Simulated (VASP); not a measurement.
**BaNbSbO2: structure and properties in VASP**

Aim: relax BaNbSbO2, then compute properties on the relaxed cell. The steps: rough relaxation of the start cell, relaxing cell and atoms (vdW-DF2), second relaxation, single point with fields (vdW-DF2), bands along the symmetry lines (vdW-DF2), total and projected DOS (vdW-DF2), zone-centre phonons (vdW-DF2) and a single point (vdW-DF2), changed input. The cell is invented: it takes the structure of a Materials Project entry for BaNbNO2 (space group 123 there), with some of its atoms replaced by other elements, volume scaled by an estimate. It may not be a known or stable phase.

Main program and level: VASP 6.6.1; vdW-DF2; plane waves and PAW (Ba_sv, Sb, Nb_sv, O); invented cell.

Report form: the programs' logs are mostly left out.

**1. Set-up**

Before any relaxation, the start is as follows. Symmetry: P4/mmm, No. 123, tetragonal system. Conventional cell: a = 4.514 Å, b = 4.514 Å, c = 4.494 Å, α = 90.00°, β = 90.00°, γ = 90.00°. Nearest to Ba lie 8 O at 3.18 Å and 4 Sb at 3.19 Å. Sb has 2 Nb at 2.25 Å nearest. Nb has 2 Sb at 2.25 Å and 4 O at 2.26 Å nearest. Nearest to O lie 2 Nb at 2.26 Å and 4 Sb at 3.18 Å and 4 Ba at 3.18 Å. It derives from BaNbNO2. it takes the structure of a Materials Project entry for BaNbNO2 (space group 123 there), with some of its atoms replaced by other elements, volume scaled by an estimate. Farther neighbours and most contacts between anions are not listed.

As a file:

```
Ba Sb Nb O
1.0
     4.51376    0.00000    0.00000
     0.00000    4.51376    0.00000
     0.00000    0.00000    4.49449
Ba Sb Nb O
1 1 1 2
Cartesian
  0.0000 0.0000 0.0000
  2.2569 2.2569 0.0000
  2.2569 2.2569 2.2472
  0.0000 2.2569 2.2472
  2.2569 0.0000 2.2472
```

**2. Rough relaxation of the start cell**

The start is only an estimate, so a cheap relaxation brings it near a minimum before any careful run. vdW-DF2 was tuned for molecules and tends to expand solids. LUSE_VDW switches on a nonlocal correlation term for dispersion.

INCAR reads:

```
SYSTEM = BaNbSbO2
PREC = Normal
ENCUT = 520
EDIFF = 1E-05
NELM = 60
ISMEAR = 0
SIGMA = 0.05
LREAL = .FALSE.
ALGO = Fast
GGA = ML
AGGAC = 0
LUSE_VDW = .TRUE.
ZAB_VDW = -1.8867
LASPH = .TRUE.
NBANDS = 26
LORBIT = 11
LWAVE = .FALSE.
LCHARG = .FALSE.
KPAR = 2
IBRION = 2
NSW = 40
ISIF = 3
EDIFFG = -0.04
```

POSCAR reads:

```
BaNbSbO2
1.0
    4.5137580000      0.0000000000      0.0000000000
    0.0000000000      4.5137580000      0.0000000000
    0.0000000000      0.0000000000      4.4944910000
Ba Sb Nb O
1 1 1 2
Direct
    0.0000000000      0.0000000000      0.0000000000
    0.5000000000      0.5000000000      0.0000000000
    0.5000000000      0.5000000000      0.5000000000
    0.0000000000      0.5000000000      0.5000000000
    0.5000000000      0.0000000000      0.5000000000
```

KPOINTS reads:

```
Automatic mesh
0
Gamma
4 4 4
0 0 0
```

PAW data sets: Ba_sv, Sb, Nb_sv and O (PBE family, release 64).

Launch:

```sh
$ mpirun -np 2 vasp_std
```

The job ended after 5 min (2 MPI ranks of Intel Xeon 6975P-C (Granite Rapids), shared host; peak memory 0.69 GiB).

The k-mesh is coarse for a metal. Harder data sets than Ba_sv exist (the GW ones), and pressures, volumes and forces can shift noticeably with them. This relaxation is a rough one on cheap settings, only to bring the start near its minimum. The PAW data sets were made with PBE, which is usual practice but a small mismatch for other functionals. After so large a change of volume the plane waves of the start cell no longer fit, so the final stress carries a basis-set error. The run keeps the 16 symmetry operations of its start, so it cannot find a distortion of lower symmetry.

The steps of the relaxation:

| step | energy less that of the first step (eV) | largest force (eV/Å) | pressure (GPa) | volume (Å³) |
| --- | --- | --- | --- | --- |
| 1 | 0.0000 | 0.0000 | 30.02 | 91.57 |
| 2 | -1.7825 | 0.0000 | -15.63 | 139.09 |
| 3 | -3.8121 | 0.0000 | -5.00 | 114.47 |
| 4 | -3.8214 | 0.0000 | -4.54 | 113.94 |
| 5 | -3.8221 | 0.0000 | -4.19 | 113.48 |
| 6 | -3.9615 | 0.0000 | 2.45 | 105.74 |
| 7 | -3.9825 | 0.0000 | 0.48 | 107.64 |
| 8 | -3.9824 | 0.0000 | 0.38 | 107.75 |
| 9 | -3.9840 | 0.0000 | -0.18 | 108.37 |

| cell as run | before | after | change |
| --- | --- | --- | --- |
| a (Å) | 4.514 | 4.427 | -1.9 % |
| b (Å) | 4.514 | 4.427 | -1.9 % |
| c (Å) | 4.494 | 5.529 | +23.0 % |
| volume (Å³/atom) | 18.31 | 21.67 | +18.3 % |

Final coordinates:

```xyz
5
Lattice="4.4270 0.0000 0.0000 0.0000 4.4270 0.0000 0.0000 0.0000 5.5293" Properties=species:S:1:pos:R:3 pbc="T T T"
Ba    0.0000    0.0000    0.0000
Sb    2.2135    2.2135    0.0000
Nb    2.2135    2.2135    2.7646
O     0.0000    2.2135    2.7646
O     2.2135    0.0000    2.7646
```

This step gave:

* electrons: 40
* bands: 26
* irreducible k-points: 18
* symmetry operations: 16
* free energy (TOTEN): -21.77 eV
* energy at zero smearing: -21.77 eV
* Fermi energy: 4.957 eV
* pressure: -0.1791 GPa
* metallic: yes
* SCF cycles over all ionic steps: 180

It ends with forces that vanish by symmetry and a pressure of -0.18 GPa.

**3. Relaxing cell and atoms (vdW-DF2)**

Properties are meant for the cell that this level of theory prefers, so cell and atoms are relaxed first (ISIF = 3) until forces and stress are small; EDIFFG sets the threshold.

INCAR reads:

```
SYSTEM = BaNbSbO2
PREC = Accurate
ENCUT = 520
EDIFF = 1E-06
NELM = 100
ISMEAR = 0
SIGMA = 0.05
LREAL = .FALSE.
ALGO = Normal
GGA = ML
AGGAC = 0
LUSE_VDW = .TRUE.
ZAB_VDW = -1.8867
LASPH = .TRUE.
NBANDS = 26
LORBIT = 11
LWAVE = .FALSE.
LCHARG = .FALSE.
KPAR = 2
IBRION = 2
NSW = 60
ISIF = 3
EDIFFG = -0.01
```

POSCAR, as its differences from that of step 2:

```diff
@@ -2,5 +2,5 @@
 1.0
-    4.5137580000      0.0000000000      0.0000000000
-    0.0000000000      4.5137580000      0.0000000000
-    0.0000000000      0.0000000000      4.4944910000
+    4.4270427900      0.0000000000      0.0000000000
+    0.0000000000      4.4270427900      0.0000000000
+    0.0000000000      0.0000000000      5.5292939403
 Ba Sb Nb O
```

KPOINTS reads:

```
Automatic mesh
0
Gamma
5 5 4
0 0 0
```

Launch:

```sh
$ mpirun -np 2 vasp_std
```

It took 3.4 min on 2 MPI ranks; peak memory 1.1 GiB; 6.8 min of CPU time.

Relaxation path:

| step | energy less that of the first step (eV) | largest force (eV/Å) | pressure (GPa) | volume (Å³) |
| --- | --- | --- | --- | --- |
| 1 | 0.0000 | 0.0000 | 1.23 | 108.37 |
| 2 | -0.0122 | 0.0000 | -0.64 | 110.99 |
| 3 | -0.0130 | 0.0000 | -0.30 | 110.47 |
| 4 | -0.0139 | 0.0000 | 0.13 | 110.07 |
| 5 | -0.0141 | 0.0000 | 0.01 | 110.18 |

| conventional cell, symmetrised | before | after | change |
| --- | --- | --- | --- |
| a (Å) | 4.427 | 4.429 | +0.0 % |
| b (Å) | 4.427 | 4.429 | +0.0 % |
| c (Å) | 5.529 | 5.618 | +1.6 % |
| volume (Å³/atom) | 21.67 | 22.04 | +1.7 % |

Final coordinates:

```xyz
5
Lattice="4.4286 0.0000 0.0000 0.0000 4.4286 0.0000 0.0000 0.0000 5.6180" Properties=species:S:1:pos:R:3 pbc="T T T"
Ba    0.0000    0.0000    0.0000
Sb    2.2143    2.2143    0.0000
Nb    2.2143    2.2143    2.8090
O     0.0000    2.2143    2.8090
O     2.2143    0.0000    2.8090
```

Numbers from this step:

```yaml
free_energy_toten: -21.90 eV
energy_at_zero_smearing: -21.90 eV
fermi_energy: 4.800 eV
pressure: 0.01395 GPa
scf_cycles_over_all_ionic_steps: 49
```

It ends with forces that vanish by symmetry and a pressure of 0.01 GPa.

**4. Second relaxation**

The basis stayed that of the start cell while the cell moved. A rerun from the cell reached resets it; the error of the finite cutoff stays.

INCAR is that of step 3.

POSCAR, as its differences from that of step 3:

```diff
@@ -2,5 +2,5 @@
 1.0
-    4.4270427900      0.0000000000      0.0000000000
-    0.0000000000      4.4270427900      0.0000000000
-    0.0000000000      0.0000000000      5.5292939403
+    4.4286166076      0.0000000000      0.0000000000
+    0.0000000000      4.4286166076      0.0000000000
+    0.0000000000      0.0000000000      5.6179507446
 Ba Sb Nb O
```

KPOINTS is that of step 3.

Launch:

```sh
$ mpirun -np 2 vasp_std
```

Run time: 60 s. Hardware: 2 MPI ranks; peak memory 1.1 GiB.

Little changed from the start: no atom moved by 0.005 Å and no cell edge by 0.1 %.

Numbers from this step:

```
pressure                        : 0.02657 GPa
SCF cycles over all ionic steps : 17
```

It ends with forces that vanish by symmetry and a pressure of 0.03 GPa. The volume moved by under 0.01 %: the run met its threshold at the first step.

**5. Single point with fields (vdW-DF2)**

The relaxed cell gets a fresh self-consistent run, on a basis set for its own volume, to fix the density and to check the remaining stress.

INCAR, as its differences from that of step 4:

```diff
@@ -17,7 +17,5 @@
 LWAVE = .FALSE.
-LCHARG = .FALSE.
-KPAR = 2
-IBRION = 2
-NSW = 60
-ISIF = 3
-EDIFFG = -0.01
+LCHARG = .TRUE.
+ISIF = 2
+LELF = .TRUE.
+LVHAR = .TRUE.
```

POSCAR is that of step 4.

KPOINTS is that of step 4.

Launch:

```sh
$ mpirun -np 2 vasp_std
```

It took 38 s on 2 MPI ranks; peak memory 0.76 GiB; 74 s of CPU time.

This step gave:

```
SCF cycles : 17
```

Valence electrons inside each PAW sphere by angular momentum. Sphere charges, by row:

| atom | s (e) | p (e) | d (e) | tot (e) |
| --- | --- | --- | --- | --- |
| Ba1 | 2.036 | 5.603 | 0.39 | 8.029 |
| Sb2 | 1.182 | 1.528 | 0.017 | 2.727 |
| Nb3 | 2.15 | 6.008 | 2.056 | 10.21 |
| O4 | 1.558 | 3.348 | 0 | 4.906 |
| O5 | 1.558 | 3.348 | 0 | 4.906 |

ELF in the ac plane at fractional y = 0.500, with atoms of Sb and Nb and O within 0.2 Å of it. It is the smooth field of the valence electrons, not physical close to the nuclei.

Ten even steps from '_' (0.03) to '@' (0.84), each cell a mean:
```
__--##@@@@%%**++##@@@@@@++..
__::**@@@@@@%%%%%%@@@@%%==..
____--##@@@@@@@@@@@@%%**::__
____..==**##########++::____
--::....::----------::....::
##**==....--==++==::..::++##
@@@@##::::**######==..==%%@@
##@@@@--==%%%%##%%##::++@@%%
**%%@@--==%%%%##%%##::++@@##
%%@@%%::--##%%##%%**::++@@@@
%%%%++....==****++--..--**%%
==--::....::------::....::==
______::==++******++==..____
____::**%%@@@@@@@@%%##==..__
__..++%%@@@@@@%%@@@@@@##--__
__::##@@@@@@##**%%@@@@%%++..
..--##@@@@%%**++##@@@@@@**::
```
Columns run along a (4.4 Å), rows up along c (5.6 Å). Atoms in or near the plane, at fractional coordinates: Sb at (0.50, 0.00), Nb at (0.50, 0.50), O at (0.00, 0.50).

Electrostatic potential energy in the ac plane at fractional y = 0.500, with atoms of Sb and Nb and O within 0.2 Å of it. With pseudopotentials it is smooth inside the atoms' cores, unlike the true potential.

Values in eV, 17 rows by 14 columns, each cell a mean:
```
  2   2   1  -4 -24 -64 -80 -81 -78 -48 -13  -1   1   2
  2   2   2  -1 -11 -38 -61 -66 -54 -26  -6   0   2   2
  3   3   2   1  -3 -10 -22 -26 -18  -6  -1   2   3   3
  4   4   3   2   0  -2  -4  -5  -3  -1   1   3   4   4
  4   4   4   2   0  -3  -6  -6  -5  -2   1   3   4   4
  2   3   3   0  -4 -13 -25 -28 -21  -9  -2   2   3   3
-20  -7   0  -2 -13 -38 -56 -60 -50 -28  -7   0  -1 -13
-51 -38  -6  -5 -26 -57 -74 -77 -69 -45 -16  -3 -17 -47
-50 -43  -9  -6 -28 -59 -76 -79 -71 -48 -17  -3 -21 -50
-40 -22  -2  -3 -20 -48 -66 -70 -61 -37 -11  -1  -7 -31
 -1   2   2   0  -7 -22 -38 -42 -33 -15  -4   1   2   1
  4   4   4   2  -1  -5 -10 -12  -8  -4   0   3   4   4
  4   4   4   2   1  -2  -4  -4  -3  -1   1   3   4   4
  3   3   3   2  -1  -4 -10 -12  -8  -3   0   2   3   3
  3   2   2  -1  -7 -25 -46 -52 -39 -16  -3   1   2   3
  2   2   1  -3 -19 -55 -76 -78 -71 -40 -10  -1   1   2
  2   2   0  -5 -29 -70 -81 -81 -80 -55 -16  -2   1   2
```
Columns run along a (4.4 Å; values clipped at the 3rd and 97th percentile), rows up along c (5.6 Å). Atoms in or near the plane, at fractional coordinates: Sb at (0.50, 0.00), Nb at (0.50, 0.50), O at (0.00, 0.50).

Valence density in the ac plane at fractional y = 0.500, with atoms of Sb and Nb and O within 0.2 Å of it. It is the smooth field of the valence electrons, not physical close to the nuclei.

Ten even steps from '_' (-0.3 e/Å³) to '@' (6.9 e/Å³), each cell a mean:
```
____________________________
__________..______..________
____________......__________
____________________________
____________________________
..________........________..
--::..__..::==++--..____..::
%%++::....==%%%%**--....--**
@@**::....==%%@@##--....--##
++--..__..--**##++::....::==
....______..::::::..____....
____________......__________
____________________________
____________....____________
__________....__..__________
____________________________
________..__________________
```
Columns run along a (4.4 Å), rows up along c (5.6 Å). Atoms in or near the plane, at fractional coordinates: Sb at (0.50, 0.00), Nb at (0.50, 0.50), O at (0.00, 0.50).

In this run the pressure is 0.03 GPa, small enough to go on.

**6. Bands along the symmetry lines (vdW-DF2)**

Levels along the symmetry lines show where the bands peak and cross; KPOINTS_OPT computes them in the converged potential.

INCAR, as its differences from that of step 5:

```diff
@@ -14,8 +14,6 @@
 LASPH = .TRUE.
-NBANDS = 26
+NBANDS = 35
 LORBIT = 11
 LWAVE = .FALSE.
-LCHARG = .TRUE.
-ISIF = 2
-LELF = .TRUE.
-LVHAR = .TRUE.
+LCHARG = .FALSE.
+KPAR = 2
```

POSCAR is that of step 5.

KPOINTS is that of step 5.

KPOINTS_OPT reads:

```
Line mode
16
Line-mode
Reciprocal
  0.00000000   0.00000000   0.00000000 GAMMA
  0.00000000   0.50000000   0.00000000 X

  0.00000000   0.50000000   0.00000000 X
  0.50000000   0.50000000   0.00000000 M

  0.50000000   0.50000000   0.00000000 M
  0.00000000   0.00000000   0.00000000 GAMMA

  0.00000000   0.00000000   0.00000000 GAMMA
  0.00000000   0.00000000   0.50000000 Z

  0.00000000   0.00000000   0.50000000 Z
  0.00000000   0.50000000   0.50000000 R

  0.00000000   0.50000000   0.50000000 R
  0.50000000   0.50000000   0.50000000 A

  0.50000000   0.50000000   0.50000000 A
  0.00000000   0.00000000   0.50000000 Z

  0.00000000   0.50000000   0.00000000 X
  0.00000000   0.50000000   0.50000000 R

  0.50000000   0.50000000   0.00000000 M
  0.50000000   0.50000000   0.50000000 A
```

Launch:

```sh
$ mpirun -np 2 vasp_std
```

Elapsed: 2 min, on 2 MPI ranks; peak memory 1.1 GiB; 3.9 min of CPU time.

Spin-orbit coupling is off here; with elements this heavy it splits and shifts levels by tenths of an eV or more.

Numbers from this step:

```yaml
bands: 35
pressure: 0.02276 GPa
```

The electronic bands at the labelled points (eV, zero at the Fermi level; # counts the bands kept):

| point | #7 | #8 | #9 | #10 | #11 | #12 | #13 | #14 |
| --- | --- | --- | --- | --- | --- | --- | --- | --- |
| Γ | -2.05 | -0.43 | -0.43 | 0.06 | 0.13 | 0.69 | 0.70 | 0.70 |
| 0.53 of the way | -2.52 | -1.35 | -0.64 | -0.42 | -0.35 | 0.83 | 1.05 | 1.05 |
| X | -2.81 | -2.25 | -1.25 | -0.42 | -0.29 | 1.18 | 1.36 | 1.63 |
| 0.53 of the way | -1.75 | -1.25 | -0.88 | -0.68 | 0.81 | 1.32 | 1.36 | 1.93 |
| M | -1.44 | -0.88 | -0.13 | -0.13 | 1.22 | 1.36 | 1.36 | 2.30 |
| 0.53 of the way | -1.93 | -1.64 | -0.84 | -0.21 | 0.53 | 0.78 | 1.11 | 1.29 |
| Γ | -2.05 | -0.43 | -0.43 | 0.06 | 0.13 | 0.69 | 0.70 | 0.70 |
| 0.53 of the way | -2.07 | -1.95 | -0.89 | -0.89 | 0.15 | 1.48 | 1.48 | 1.48 |
| Z | -2.08 | -2.08 | -1.12 | -1.12 | 0.16 | 1.72 | 2.05 | 2.05 |
| 0.47 of the way | -2.56 | -2.40 | -1.57 | -0.78 | 0.88 | 0.99 | 1.21 | 2.44 |
| R | -2.54 | -2.53 | -2.11 | -1.30 | 0.91 | 1.46 | 1.63 | 2.33 |
| 0.47 of the way | -3.31 | -1.85 | -0.79 | -0.71 | 1.35 | 1.56 | 1.87 | 2.75 |
| A | -3.33 | -1.43 | 0.25 | 0.25 | 1.92 | 1.92 | 2.34 | 2.44 |
| 0.47 of the way | -3.36 | -1.90 | -1.28 | -0.14 | 1.17 | 1.40 | 1.49 | 3.08 |
| Z | -2.08 | -2.08 | -1.12 | -1.12 | 0.16 | 1.72 | 2.05 | 2.05 |
| jump to X | -2.81 | -2.25 | -1.25 | -0.42 | -0.29 | 1.18 | 1.36 | 1.63 |
| 0.53 of the way | -2.61 | -1.97 | -1.82 | -1.68 | 0.45 | 1.40 | 1.63 | 2.22 |
| R | -2.54 | -2.53 | -2.11 | -1.30 | 0.91 | 1.46 | 1.63 | 2.33 |
| jump to M | -1.44 | -0.88 | -0.13 | -0.13 | 1.22 | 1.36 | 1.36 | 2.30 |
| 0.47 of the way | -2.32 | -1.43 | 0.03 | 0.03 | 1.50 | 1.50 | 2.32 | 3.21 |
| A | -3.33 | -1.43 | 0.25 | 0.25 | 1.92 | 1.92 | 2.34 | 2.44 |

Of the projections kept (Ba, Sb, Nb, O), the largest for each band there; the rest of the weight can lie on other orbitals:

| point | #7 | #8 | #9 | #10 | #11 | #12 | #13 | #14 |
| --- | --- | --- | --- | --- | --- | --- | --- | --- |
| Γ | O 0.99 | Nb 0.96 | Nb 0.96 | Sb 0.54 | Nb 0.99 | Nb 0.86 | Sb 0.84 | Sb 0.84 |
| X | O 0.85 | Sb 0.46 | Sb 0.54 | Sb 0.47 | Nb 0.99 | Nb 0.87 | Nb 0.70 | Nb 0.75 |
| M | O 1.00 | Sb 0.87 | Sb 0.72 | Sb 0.72 | Nb 0.80 | Nb 0.67 | Nb 0.67 | Nb 0.80 |
| Γ | O 0.99 | Nb 0.96 | Nb 0.96 | Sb 0.54 | Nb 0.99 | Nb 0.86 | Sb 0.84 | Sb 0.84 |
| Z | O 0.99 | O 0.99 | Nb 0.72 | Nb 0.72 | Nb 1.00 | Ba 0.74 | Nb 0.50 | Nb 0.50 |
| R | O 0.98 | O 0.97 | Sb 0.42 | O 0.43 | Nb 0.75 | Nb 0.76 | Nb 0.74 | Nb 0.78 |

There is no gap at this level.

**7. Total and projected DOS (vdW-DF2)**

A density of states needs more k-points than a total energy; ISMEAR = -5 takes tetrahedra, and LORBIT projects the states on the PAW spheres. The mesh is finer than in the run before.

INCAR, as its differences from that of step 6:

```diff
@@ -5,3 +5,3 @@
 NELM = 100
-ISMEAR = 0
+ISMEAR = -5
 SIGMA = 0.05
@@ -19 +19,2 @@
 KPAR = 2
+NEDOS = 2001
```

POSCAR is that of step 6.

KPOINTS reads:

```
Automatic mesh
0
Gamma
8 8 6
0 0 0
```

Launch:

```sh
$ mpirun -np 2 vasp_std
```

Wall time 2 min (2 MPI ranks); peak memory 1.4 GiB; 3.9 min of CPU time.

With tetrahedra the forces and stress of a metal are not exact derivatives of the energy.

Numbers from this step:

```
SCF cycles             : 22
irreducible k-points   : 60
Fermi energy           : 4.799 eV
pressure               : 0.2588 GPa
DOS at the Fermi level : 1.093 states/eV/cell
```

[end of part 1 of 2]

[Lines on the potential files, build, host, timing and source positions are cut from VASP's logs without a mark.]

[Logs are printed without paths, hosts, clocks, repeated set-up lines and the standing remarks that a program may print on its own settings, such as how far it seeks lower states.]

[Hosts, paths, dates, database ids (printed as entryN), source tags and the programs' standing remarks are cut or masked in the printed files.]

[A measured line is paired with the nearest computed mode of its activity, which favours agreement.]

[In band tables of VASP the shares of atoms and orbitals are scaled to a sum of 1 inside the atoms' spheres.]
